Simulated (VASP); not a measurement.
Data:

```yaml
crystal:
  lattice:
    - [0.00000, 2.23929, 2.23929]
    - [2.23929, 0.00000, 2.23929]
    - [2.23929, 2.23929, 0.00000]
  atoms:
    - { symbol: Ta, position: [0.00000, 0.00000, 0.00000] }
    - { symbol: C, position: [0.50000, 0.50000, 0.50000] }
```

Level of theory: PBE GGA, VASP's PBE PAW potentials (set 64) (plane waves; VASP). Settings: 600 eV cut-off, 14×14×14 Γ-centred mesh, first-order Methfessel-Paxton smearing of 0.10 eV, potentials Ta_pv C.

Each row applies one change to this cell, which was relaxed at other settings and keeps the small stress of the first row; at a fixed cut-off the stress holds a Pulay part, so it need not integrate to ΔE exactly. Stress is in GPa, positive when the cell is compressed.

| change | ΔE (meV/atom) | σxx | σyy | σzz | largest shear component, with its sign (GPa) |
|---|---|---|---|---|---|
| none | 0.0 | -0.06 | -0.06 | -0.06 | 0.00 |
| biaxial strain of +3.0 % in the yz plane | 47.3 | -7.25 | -21.06 | -21.06 | 0.00 |
| uniaxial strain of +4.0 % along z | ___ | ___ | ___ | ___ | ___ |
| uniaxial strain of -1.0 % along z | ___ | ___ | ___ | ___ | ___ |

Task: Fill in the missing entries.

Result: 
- uniaxial strain of +4.0 % along z, ΔE (meV/atom): 32.3
- uniaxial strain of +4.0 % along z, σxx: -5.03
- uniaxial strain of +4.0 % along z, σyy: -5.03
- uniaxial strain of +4.0 % along z, σzz: -22.41
- uniaxial strain of +4.0 % along z, largest shear component, with its sign (GPa): 0.00
- uniaxial strain of -1.0 % along z, ΔE (meV/atom): 2.5
- uniaxial strain of -1.0 % along z, σxx: 1.41
- uniaxial strain of -1.0 % along z, σyy: 1.41
- uniaxial strain of -1.0 % along z, σzz: 7.20
- uniaxial strain of -1.0 % along z, largest shear component, with its sign (GPa): 0.00

Failed runs are left out, and for metals the shear rows, which the mesh's noise covers.

The compound is TaC in the rock salt structure. The electron count is odd and the run is not spin-polarised, which forces a metal.
